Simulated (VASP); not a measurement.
Given:

```xyz
4
Lattice="1.2776 -2.2128 0.0000 1.2776 2.2128 0.0000 0.0000 0.0000 4.2254" Properties=species:S:1:pos:R:3 pbc="T T T"
B      1.2776    -0.7376     2.1137
B      1.2776     0.7376     0.0010
N      1.2776    -0.7376     3.6962
N      1.2776     0.7376     1.5335
```

Calculation: PBE GGA, VASP's PBE PAW potentials (set 64) (plane waves; VASP). Numerical set-up: 600 eV cut-off, 10×10×6 Γ-centred mesh, Gaussian smearing of 0.050 eV, potentials B N.

Problem. Which forces act on the atoms, in eV/Å?

Solution. 
```json
[
 {"atom": "B1", "Fx": "0.000", "Fy": "0.000", "Fz": "-0.747"},
 {"atom": "B2", "Fx": "0.000", "Fy": "0.000", "Fz": "-0.533"},
 {"atom": "N3", "Fx": "0.000", "Fy": "0.000", "Fz": "-0.688"},
 {"atom": "N4", "Fx": "0.000", "Fy": "0.000", "Fz": "1.968"}
]
```

Problem. Give the stress tensor in GPa (positive for a compressed cell).

Solution. 
```
-0.43   0.00   0.00
 0.00  -0.43   0.00
 0.00   0.00   0.68
```
The pressure is its mean diagonal, -0.06 GPa.

The compound is BN in the wurtzite structure, a metastable high-pressure form. This cell was strained or had an atom moved on purpose.
